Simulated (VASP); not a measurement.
Calculation: PBE GGA, VASP's PBE PAW potentials (set 64) (plane waves; VASP).

VASP ran on this input.

KPOINTS:
```
Automatic mesh
0
G
  7 7 7
```

INCAR:
```
SYSTEM=Al3Sc
PREC=Accurate; ENCUT=400; LREAL=.False.
LASPH=.True.
EDIFF=1E-6; NELM=100; ALGO=Normal
LMAXMIX=4
ISMEAR=1; SIGMA=0.1
GGA=PE
IBRION=2; NSW=60; ISIF=3
EDIFFG=-0.02
LWAVE=.False.; LCHARG=.False.
```

File POSCAR:
```
Al3Sc
1.0
  4.1000000000   0.0000000000   0.0000000000
  0.0000000000   4.1000000000   0.0000000000
  0.0000000000   0.0000000000   4.1000000000
Sc Al
1 3
Cartesian
  0.0000000000   0.0000000000   0.0000000000
  0.0000000000   2.0500000000   2.0500000000
  2.0500000000   0.0000000000   2.0500000000
  2.0500000000   2.0500000000   0.0000000000
```

POTCAR, in this order: Sc_sv Al (PBE.64 set). Program: vasp_std.

Output of the run:

File OSZICAR:
```
       N       E                     dE             d eps       ncg     rms          rms(c)
DAV:   1     0.964463749148E+02    0.96446E+02   -0.73585E+03   568   0.106E+03
DAV:   2    -0.132180548013E+02   -0.10966E+03   -0.10835E+03   584   0.342E+02
DAV:   3    -0.201862068460E+02   -0.69682E+01   -0.65957E+01   856   0.651E+01
DAV:   4    -0.203119632209E+02   -0.12576E+00   -0.12561E+00   808   0.101E+01
DAV:   5    -0.203142808193E+02   -0.23176E-02   -0.23176E-02   812   0.132E+00    0.876E+00
DAV:   6    -0.193672222414E+02    0.94706E+00   -0.48863E+00   922   0.254E+01    0.309E+00
DAV:   7    -0.193194597117E+02    0.47763E-01   -0.95120E-02   684   0.275E+00    0.179E+00
DAV:   8    -0.192962794979E+02    0.23180E-01   -0.37853E-02   896   0.178E+00    0.236E-01
DAV:   9    -0.192959682192E+02    0.31128E-03   -0.28037E-03   722   0.570E-01    0.102E-01
DAV:  10    -0.192959179977E+02    0.50222E-04   -0.17962E-04   878   0.147E-01    0.670E-02
DAV:  11    -0.192959182056E+02   -0.20785E-06   -0.37801E-05   840   0.428E-02    0.496E-02
DAV:  12    -0.192959110503E+02    0.71553E-05   -0.47176E-05   942   0.776E-02    0.487E-03
DAV:  13    -0.192959108985E+02    0.15184E-06   -0.18951E-06   520   0.168E-02
   1 F= -.19295911E+02 E0= -.19295431E+02  d E =-.192959E+02
       N       E                     dE             d eps       ncg     rms          rms(c)
DAV:   1    -0.192989036758E+02   -0.29926E-02   -0.75854E-02   686   0.426E+00    0.417E-01
DAV:   2    -0.192964049875E+02    0.24987E-02   -0.19247E-02   870   0.182E+00    0.817E-02
DAV:   3    -0.192961715887E+02    0.23340E-03   -0.89459E-04   892   0.249E-01    0.518E-02
DAV:   4    -0.192961070901E+02    0.64499E-04   -0.16944E-04   732   0.144E-01    0.198E-02
DAV:   5    -0.192961033463E+02    0.37438E-05   -0.91948E-06   726   0.311E-02    0.392E-03
DAV:   6    -0.192961028795E+02    0.46688E-06   -0.98483E-07   364   0.966E-03
   2 F= -.19296103E+02 E0= -.19295625E+02  d E =-.191981E-03
```

OUTCAR:
```
------------------------ aborting loop because EDIFF is reached ----------------------------------------
  FORCE on cell =-STRESS in cart. coord.  units (eV):
  Direction    XX          YY          ZZ          XY          YZ          ZX
  --------------------------------------------------------------------------------------
  Total       -0.0459277     -0.0459277     -0.0459277     -0.0000000     -0.0000000      0.0000000
  in kB       -1.0627101     -1.0627101     -1.0627101     -0.0000000     -0.0000000      0.0000000
  external PRESSURE =      -1.0627101 kB  Pullay stress =       0.0000000 kB
  volume of cell :       69.24
      direct lattice vectors                 reciprocal lattice vectors
     4.106357776  0.000000000 -0.000000000     0.243524811 -0.000000000  0.000000000
     0.000000000  4.106357776 -0.000000000    -0.000000000  0.243524811 -0.000000000
    -0.000000000  0.000000000  4.106357776     0.000000000  0.000000000  0.243524811
 POSITION                                       TOTAL-FORCE (eV/Angst)
 -----------------------------------------------------------------------------------
      0.00000      0.00000      0.00000         0.000000      0.000000      0.000000
      0.00000      2.05318      2.05318        -0.000000      0.000000      0.000000
      2.05318      0.00000      2.05318         0.000000      0.000000      0.000000
      2.05318      2.05318     -0.00000         0.000000      0.000000      0.000000
 -----------------------------------------------------------------------------------
    total drift:                               -0.000000     -0.000000     -0.000000
  FREE ENERGIE OF THE ION-ELECTRON SYSTEM (eV)
  ---------------------------------------------------
  free  energy   TOTEN  =       -19.2961028795 eV

  energy  without entropy=      -19.2946690251  energy(sigma->0) =      -19.29562493

 reached required accuracy - stopping structural energy minimisation
```
(Selected blocks of OUTCAR.)

### CONTCAR
```
Al3Sc
   1.00000000000000
     4.1063577755606406    0.0000000000000000   -0.0000000000000000
     0.0000000000000000    4.1063577755606406   -0.0000000000000000
    -0.0000000000000000    0.0000000000000000    4.1063577755606406
  Sc              Al
     1     3
Direct
     0.0000000000000000    0.0000000000000000    0.0000000000000000
     0.0000000000000000    0.5000000000000000    0.5000000000000000
     0.5000000000000000    0.0000000000000000    0.5000000000000000
     0.5000000000000000    0.5000000000000000    0.0000000000000000
```

OUTCAR:
```
 val. band max:        6.9914101205   @ k =   0.4286   0.4286   0.1429

 cond. band min:       7.0824609664   @ k =   0.2857   0.0000   0.0000


 Fermi energy:         7.0314994565

 k-point     1 :       0.0000    0.0000    0.0000
  band No.  band energies     occupation
      1     -41.8799      2.00000
      2     -20.5804      2.00000
      3     -20.5804      2.00000
      4     -20.5804      2.00000
      5      -2.8058      2.00000
      6       4.5431      2.00000
      7       4.5431      2.00000
      8       5.3464      2.00000
      9       5.3464      2.00000
     10       5.3464      2.00000
     11       8.4247     -0.00000
     12       8.4419     -0.00000
     13       8.4419     -0.00000
     14       8.4419     -0.00000

 k-point     2 :       0.1429    0.0000    0.0000
  band No.  band energies     occupation
      1     -41.8799      2.00000
      2     -20.5861      2.00000
      3     -20.5800      2.00000
      4     -20.5800      2.00000
      5      -2.6200      2.00000
      6       3.2853      2.00000
      7       4.6898      2.00000
      8       5.3708      2.00000
      9       5.3708      2.00000
     10       6.1524      2.00000
     11       8.3393     -0.00000
     12       8.3393     -0.00000
     13       8.4979     -0.00000
     14       9.1303      0.00000

 k-point     3 :       0.2857    0.0000    0.0000
  band No.  band energies     occupation
      1     -41.8793      2.00000
      2     -20.5989      2.00000
      3     -20.5790      2.00000
      4     -20.5790      2.00000
      5      -2.0751      2.00000
      6       1.6488      2.00000
      7       5.0997      2.00000
      8       5.4201      2.00000
      9       5.4201      2.00000
     10       7.0825      0.24933
     11       8.1868     -0.00000
     12       8.1868     -0.00000
     13       8.6321     -0.00000
     14       9.1684      0.00000

 k-point     4 :       0.4286    0.0000    0.0000
  band No.  band energies     occupation
...
```

The compound is Al3Sc in the L1_2 structure. This run relaxes it. Symmetry was kept, so distortions that lower it aren't found. The start is an ideal cubic cell with a rounded lattice constant of 4.1 Å.
